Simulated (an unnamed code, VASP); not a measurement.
# Nb2CSO (Nb2COS MXene, 1 layer): VASP beside the unnamed code, part 2 of 2

Wanted: the spread between two codes on one cell, functional and k mesh. Of the first pair: The structure shown is the start of the unnamed-code relaxation below; VASP solves that cell, so the two are compared at the walk's first step.

VASP 6.6.1 and the unnamed code.

So far: The starting structure; the unnamed code: relaxation, PBE.

## (3) VASP: single point, PBE, start cell, pair 1

Level of this step: VASP Kohn-Sham DFT of a periodic cell, PBE, VASP PAW PBE potentials, recommended; plane waves and PAW (S, Nb_sv, C, O) (VASP).

The same cell, functional, mesh and smearing now go to VASP, with its own data sets.

Lines of VASP's logs that name or quote its potential files are left out.

INCAR

```
ALGO = Normal
DIPOL = 0.5 0.5 0.507
EDIFF = 1E-6
ENCUT = 520
GGA = PE
IDIPOL = 3
ISIF = 2
ISMEAR = -1
LASPH = T
LCHARG = F
LDIPOL = T
LREAL = F
LWAVE = F
NBANDS = 29
NELM = 60
PREC = Accurate
SIGMA = 0.05
```

POSCAR

```
Nb2CSO
1.0
    3.1505760000      0.0000000000      0.0000000000
   -1.5752880000      2.7284788526      0.0000000000
    0.0000000000      0.0000000000     27.3586952587
S Nb C O
1 2 1 1
Direct
    0.3333333333      0.6666666667      0.4020659573
    0.6666666667      0.3333333333      0.4661297787
    0.3333333333      0.6666666667      0.5570064335
    0.0000000000      0.0000000000      0.5115681061
    0.6666666667      0.3333333333      0.5979340427
```

KPOINTS

```
k-points
0
Gamma
  12 12 1
```

PAW data sets: S, Nb_sv, C and O (PBE family, release 64).

Started as:

```sh
> mpirun -np 1 vasp_std > vasp.out
```

Numbers of over 12 decimals in the logs are rounded to 6 here.

Log:

```text
[banner, memory and clock lines left out]
POSCAR found type information on POSCAR S NbC O
 POSCAR found :  4 types and       5 ions
 LDA part: xc-table for (Slater+PW92), standard interpolation
 POSCAR, INCAR and KPOINTS ok, starting setup
 FFT: planning ... GRIDC
 FFT: planning ... GRID_SOFT
 FFT: planning ... GRID
 WAVECAR not read
 entering main loop
N       E                     dE             d eps       ncg     rms          rms(c)
DAV:   1     0.404665920708E+03    0.40467E+03   -0.21360E+04  1334   0.122E+03
DAV:   2    -0.446334030659E+01   -0.40913E+03   -0.39822E+03  1480   0.414E+02
DAV:   3    -0.496551651223E+02   -0.45192E+02   -0.44640E+02  1748   0.119E+02
DAV:   4    -0.525930029197E+02   -0.29378E+01   -0.29166E+01  1828   0.303E+01
DAV:   5    -0.526975044891E+02   -0.10450E+00   -0.10381E+00  1796   0.441E+00    0.191E+01
DAV:   6    -0.454983975597E+02    0.71991E+01   -0.45592E+01  1615   0.399E+01    0.825E+00
DAV:   7    -0.451578837613E+02    0.34051E+00   -0.71018E+00  1748   0.158E+01    0.447E+00
DAV:   8    -0.453310622166E+02   -0.17318E+00   -0.49114E+00  1724   0.165E+01    0.310E+00
DAV:   9    -0.450957401858E+02    0.23532E+00   -0.49863E+00  1836   0.102E+01    0.182E+00
DAV:  10    -0.449918075518E+02    0.10393E+00   -0.59144E-01  1871   0.592E+00    0.512E-01
DAV:  11    -0.449945924566E+02   -0.27849E-02   -0.56852E-02  1316   0.155E+00    0.395E-01
DAV:  12    -0.449939155916E+02    0.67686E-03   -0.51530E-03  1956   0.501E-01    0.223E-01
DAV:  13    -0.449933757083E+02    0.53988E-03   -0.16182E-03  1556   0.254E-01    0.112E-01
DAV:  14    -0.449931114082E+02    0.26430E-03   -0.11745E-03  1548   0.176E-01    0.338E-02
[...]
DAV:  20    -0.449935436350E+02   -0.38974E-04   -0.79849E-07   996   0.575E-03    0.212E-03
DAV:  21    -0.449935782430E+02   -0.34608E-04   -0.18548E-06  1098   0.571E-03    0.180E-03
DAV:  22    -0.449935896484E+02   -0.11405E-04   -0.26361E-07   943   0.347E-03    0.841E-04
DAV:  23    -0.449936064976E+02   -0.16849E-04   -0.54590E-07   976   0.284E-03    0.924E-04
DAV:  24    -0.449936124178E+02   -0.59202E-05   -0.15311E-07   877   0.242E-03    0.266E-04
DAV:  25    -0.449936153795E+02   -0.29617E-05   -0.10636E-07   842   0.177E-03    0.253E-04
DAV:  26    -0.449936165219E+02   -0.11424E-05   -0.60521E-08   819   0.154E-03    0.128E-04
DAV:  27    -0.449936168685E+02   -0.34660E-06   -0.31482E-08   766   0.111E-03
   1 F= -.44993617E+02 E0= -.44985701E+02  d E =-.158308E-01
```

Parts of OUTCAR (step 3):

```text
 ion  position               nearest neighbor table
   1  0.333  0.667  0.402-   2 2.53   2 2.53   2 2.53
   2  0.667  0.333  0.466-   4 2.20   4 2.20   4 2.20   1 2.53   1 2.53   1 2.53
   3  0.333  0.667  0.557-   5 2.14   5 2.14   5 2.14   4 2.20   4 2.20   4 2.20
   4  0.000  0.000  0.512-   2 2.20   3 2.20   2 2.20   3 2.20   2 2.20   3 2.20
   5  0.667  0.333  0.598-   3 2.14   3 2.14   3 2.14

----------------------------------------------------------------------------------------

  volume of cell :     235.1830

  direct lattice vectors                    reciprocal lattice vectors
     3.150576000  0.000000000  0.000000000     0.317402278  0.183252291  0.000000000
    -1.575288000  2.728478853  0.000000000     0.000000000  0.366504581  0.000000000
     0.000000000  0.000000000 27.358695259     0.000000000  0.000000000  0.036551451

 Following reciprocal coordinates:
            Coordinates               Weight
  0.000000  0.000000  0.000000      1.000000
  0.083333  0.000000  0.000000      6.000000
  0.166667  0.000000  0.000000      6.000000
  0.250000  0.000000  0.000000      6.000000
  0.333333  0.000000  0.000000      6.000000
  0.416667  0.000000  0.000000      6.000000
  0.500000  0.000000  0.000000      3.000000
  0.083333  0.083333  0.000000      6.000000
  0.166667  0.083333  0.000000     12.000000
  0.250000  0.083333  0.000000     12.000000
  0.333333  0.083333  0.000000     12.000000
  0.416667  0.083333  0.000000     12.000000
  0.166667  0.166667  0.000000      6.000000
  0.250000  0.166667  0.000000     12.000000
  0.333333  0.166667  0.000000     12.000000
  0.416667  0.166667  0.000000      6.000000
  0.250000  0.250000  0.000000      6.000000
  0.333333  0.250000  0.000000     12.000000
  0.333333  0.333333  0.000000      2.000000
[...]
band No.  band energies     occupation
      1     -57.6715      2.00000
      2     -56.9373      2.00000
      3     -33.9044      2.00000
      4     -33.8167      2.00000
      5     -33.6119      2.00000
      6     -33.1454      2.00000
      7     -33.0021      2.00000
      8     -32.9102      2.00000
      9     -19.9462      2.00000
     10     -14.3684      2.00000
     11     -13.0302      2.00000
     12      -7.1881      2.00000
     13      -7.0556      2.00000
     14      -6.8082      2.00000
     15      -5.9814      2.00000
     16      -5.8566      2.00000
     17      -5.3004      2.00000
     18      -4.7865      2.00000
     19      -4.2680      2.00000
     20      -3.4585      2.00000
     21      -1.9783      1.99990
     22      -1.6138      1.86315
     23       0.1414      0.00000
     24       0.6348      0.00000
     25       0.7703      0.00000
     26       1.2442      0.00000
     27       1.3234      0.00000
     28       3.0144      0.00000
     29       4.2780      0.00000

 k-point    14 :       0.2500    0.1667    0.0000
  band No.  band energies     occupation
      1     -57.6548      2.00000
      2     -56.9218      2.00000
      3     -34.0226      2.00000
      4     -33.7812      2.00000
      5     -33.6783      2.00000
      6     -33.2399      2.00000
      7     -32.9940      2.00000
      8     -32.9637      2.00000
      9     -19.8957      2.00000
     10     -14.0000      2.00000
     11     -12.8868      2.00000
     12      -7.4398      2.00000
     13      -7.0031      2.00000
     14      -6.5663      2.00000
     15      -6.0942      2.00000
     16      -5.9922      2.00000
     17      -5.5670      2.00000
     18      -4.9908      2.00000
     19      -4.4891      2.00000
     20      -3.8538      2.00000
     21      -1.9892      1.99992
     22      -1.2105      0.00852
     23       0.2677      0.00000
     24       0.7541      0.00000
     25       1.0346      0.00000
     26       1.5508      0.00000
     27       1.8866      0.00000
     28       3.4232      0.00000
     29       4.3284      0.00000

 k-point    15 :       0.3333    0.1667    0.0000
  band No.  band energies     occupation
      1     -57.6426      2.00000
      2     -56.9104      2.00000
      3     -34.1056      2.00000
      4     -33.7595      2.00000
      5     -33.7264      2.00000
      6     -33.3040      2.00000
      7     -33.0152      2.00000
      8     -32.9772      2.00000
      9     -19.8667      2.00000
     10     -13.7449      2.00000
     11     -12.7009      2.00000
     12      -7.8587      2.00000
     13      -7.0179      2.00000
     14      -6.4327      2.00000
     15      -6.2376      2.00000
     16      -5.8929      2.00000
     17      -5.5523      2.00000
     18      -5.2691      2.00000
     19      -4.5207      2.00000
     20      -4.0819      2.00000
     21      -2.0721      1.99998
     22      -0.4918      0.00000
     23       0.1801      0.00000
     24       0.8968      0.00000
     25       1.1322      0.00000
     26       1.6542      0.00000
     27       2.2817      0.00000
     28       3.7868      0.00000
     29       4.2715      0.00000

 k-point    16 :       0.4167    0.1667    0.0000
  band No.  band energies     occupation
      1     -57.6381      2.00000
      2     -56.9062      2.00000
      3     -34.1355      2.00000
      4     -33.7559      2.00000
      5     -33.7408      2.00000
      6     -33.3261      2.00000
      7     -33.0292      2.00000
      8     -32.9760      2.00000
      9     -19.8577      2.00000
     10     -13.6601      2.00000
     11     -12.6039      2.00000
     12      -8.0460      2.00000
     13      -7.0626      2.00000
     14      -6.3502      2.00000
     15      -6.1802      2.00000
     16      -5.9924      2.00000
     17      -5.6838      2.00000
     18      -5.1495      2.00000
     19      -4.5753      2.00000
     20      -4.1282      2.00000
     21      -2.0928      1.99999
     22      -0.0011      0.00000
     23       0.0858      0.00000
     24       0.9265      0.00000
     25       1.2483      0.00000
     26       1.4134      0.00000
     27       2.3777      0.00000
     28       4.0030      0.00000
     29       4.2132      0.00000

------------------------ aborting loop because EDIFF is reached ----------------------------------------

 vacuum level on the upper side and lower side of the slab       (xc-potential included)         0.287        -0.304

  FORCE on cell =-STRESS in cart. coord.  units (eV):
  Direction    XX          YY          ZZ          XY          YZ          ZX
  --------------------------------------------------------------------------------------
  augment    29.30763    29.30767    29.37946     0.00003     0.00000    -0.00000
  -------------------------------------------------------------------------------------
  Total        1.2369807      1.2369807     -2.8532836      0.0000000      0.0000000     -0.0000000
  in kB        8.4268949      8.4268949    -19.4379111      0.0000000      0.0000000     -0.0000000
  external PRESSURE =      -0.8613738 kB  Pullay stress =       0.0000000 kB

 VOLUME and BASIS-vectors are now :
 -----------------------------------------------------------------------------
  energy-cutoff  :      520.00
  volume of cell :      235.18
      direct lattice vectors                 reciprocal lattice vectors
     3.150576000  0.000000000  0.000000000     0.317402278  0.183252291  0.000000000
    -1.575288000  2.728478853  0.000000000     0.000000000  0.366504581  0.000000000
     0.000000000  0.000000000 27.358695259     0.000000000  0.000000000  0.036551451

 POSITION                                       TOTAL-FORCE (eV/Angst)
 -----------------------------------------------------------------------------------
     -0.00000      1.81899     11.00000         0.000000     -0.000000      0.822638
      1.57529      0.90949     12.75270         0.000000     -0.000000     -0.655281
     -0.00000      1.81899     15.23897        -0.000000      0.000000      0.711697
      0.00000      0.00000     13.99584         0.000000     -0.000000     -0.019256
      1.57529      0.90949     16.35870        -0.000000      0.000000     -0.859798
 -----------------------------------------------------------------------------------
    total drift:                               -0.000000      0.000000      0.000264

  FREE ENERGIE OF THE ION-ELECTRON SYSTEM (eV)
  ---------------------------------------------------
  free  energy   TOTEN  =       -44.9936168685 eV

  energy  without entropy=      -44.9777860871  energy(sigma->0) =      -44.98570148

 vacuum level on the upper side and lower side of the slab         4.562         3.957

[... 3 further parts left out ...]
```

## (4) Side by side

Known differences besides the potentials themselves: the cutoff is 420 eV in the unnamed code and 520 eV in VASP. Total energies have different zeros and are not compared.

Forces (eV/Å; atoms numbered as in POSCAR):

```csv
atom,"unnamed code x, y, z","VASP x, y, z"
S1,"0.000, 0.000, 0.785","0.000, 0.000, 0.823"
Nb2,"0.000, 0.000, -0.642","0.000, 0.000, -0.655"
Nb3,"0.000, 0.000, 0.728","0.000, 0.000, 0.712"
C4,"0.000, 0.000, -0.017","0.000, 0.000, -0.019"
O5,"0.000, 0.000, -0.855","0.000, 0.000, -0.860"
```

The forces differ by 11 meV/Å r.m.s., which is 2.8 % of the r.m.s. force of 0.396 eV/Å (both taken over all components). Where the cell holds vacuum, a pressure given here is an average over it and none of the material.

## (5) the unnamed code: relaxation, PBE

This run makes the geometry at which the two programs are then compared.

The structure compared here is the end of the unnamed-code relaxation.

This is the run of step 2 again, met here at its other cell.

## (6) VASP: single point, PBE, cell relaxed in part, pair 2

The same cell, functional, mesh and smearing now go to VASP, with its own data sets.

INCAR

```
SYSTEM = Nb2CSO
PREC = Accurate
ENCUT = 520
EDIFF = 1E-7
ISMEAR = -1
SIGMA = 0.05
LREAL = .FALSE.
LASPH = .TRUE.
NELM = 100
ALGO = Normal
ISIF = 2
LWAVE = .FALSE.
LCHARG = .TRUE.
LDIPOL = .TRUE.
IDIPOL = 3
DIPOL = 0.5 0.5 0.507
GGA = PE
LELF = .TRUE.
LVHAR = .TRUE.
LVACPOTAV = .TRUE.
NBANDS = 29
```

POSCAR

```
Nb2CSO
1.0
    3.1978944749      0.0000000000      0.0000000000
   -1.5989472374      2.7694578539      0.0000000000
    0.0000000000      0.0000000000     27.3586952587
S Nb C O
1 2 1 1
Direct
    0.3333333333      0.6666666667      0.4055912274
    0.6666666667      0.3333333333      0.4664232284
    0.3333333333      0.6666666667      0.5565877198
    0.0000000000      0.0000000000      0.5114952770
    0.6666666667      0.3333333333      0.5946068657
```

KPOINTS

```
regular mesh
0
G
  12 12 1
  0 0 0
```

Started as:

```sh
> mpirun -np 1 vasp_std > vasp.out
```

Log:

```text
[... set-up lines as in an earlier step ...]
 entering main loop
N       E                     dE             d eps       ncg     rms          rms(c)
DAV:   1     0.396310102112E+03    0.39631E+03   -0.21291E+04  1334   0.122E+03
DAV:   2    -0.458969816591E+01   -0.40090E+03   -0.39066E+03  1478   0.411E+02
DAV:   3    -0.498212067744E+02   -0.45232E+02   -0.44786E+02  1756   0.117E+02
DAV:   4    -0.528157972782E+02   -0.29946E+01   -0.29743E+01  1828   0.307E+01
[...]
DAV:  27    -0.450865657238E+02   -0.32949E-06   -0.94235E-09   870   0.402E-04    0.335E-05
DAV:  28    -0.450865658545E+02   -0.13063E-06   -0.34155E-09   836   0.354E-04    0.243E-05
DAV:  29    -0.450865658826E+02   -0.28192E-07   -0.18000E-09   836   0.255E-04
   1 F= -.45086566E+02 E0= -.45077781E+02  d E =-.175697E-01
```

From OUTCAR (step 6):

```text
 POSITION                                       TOTAL-FORCE (eV/Angst)
 -----------------------------------------------------------------------------------
     -0.00000      1.84631     11.09645        -0.000000     -0.000000      0.040075
      1.59895      0.92315     12.76073        -0.000000     -0.000000     -0.021297
     -0.00000      1.84631     15.22751        -0.000000      0.000000     -0.017335
      0.00000      0.00000     13.99384         0.000000     -0.000000      0.006305
      1.59895      0.92315     16.26767         0.000000     -0.000000     -0.007748
 -----------------------------------------------------------------------------------
    total drift:                               -0.000000     -0.000000     -0.000582

  FREE ENERGIE OF THE ION-ELECTRON SYSTEM (eV)
  ---------------------------------------------------
  free  energy   TOTEN  =       -45.0865658826 eV

  energy  without entropy=      -45.0689962168  energy(sigma->0) =      -45.07778105
```

## (7) Comparison

What differs besides the data sets and the points named for the pairs above, as far as they apply: the unnamed code's pressure holds a Pulay correction, VASP's none. Total energies have different zeros and are not compared.

The two programs side by side:

```csv
quantity,unnamed code,VASP,difference
pressure (GPa),0.02,-0.09,+0.11
"work function, lower of the two faces (eV)",5.49,5.47,+0.02
"work function, higher of the two faces (eV)",5.58,5.60,-0.02
```

The largest component of a force difference here is 39 meV/Å. Where the cell holds vacuum, a pressure given here is an average over it and none of the material.

## (8) Results

| Item | Value |
| --- | --- |
| r.m.s. force difference (single point, PBE, start cell, pair 1) | 2.8 % of the r.m.s. force |
| difference in work function, higher of the two faces (single point, PBE, cell relaxed in part, pair 2) | -0.023 eV |
| r.m.s. force difference (single point, PBE, cell relaxed in part, pair 2) | 11 meV/Å |

In words: The r.m.s. force difference is 11 meV/Å (single point, PBE, cell relaxed in part, pair 2), within the 12 meV/Å picked in this series as the mark of a large difference. How closely two codes agree says nothing of how well the functional describes the real material.

[Lines on the potential files, build, host, timing and source positions are cut from VASP's logs without a mark.]

[Logs are printed without paths, hosts, clocks, repeated set-up lines and the standing remarks that a program may print on its own settings, such as how far it seeks lower states.]

[Hosts, paths, dates, database ids (printed as entryN), source tags and the programs' standing remarks are cut or masked in the printed files.]

[VASP runs that did not converge can be left out without a line of their own.]
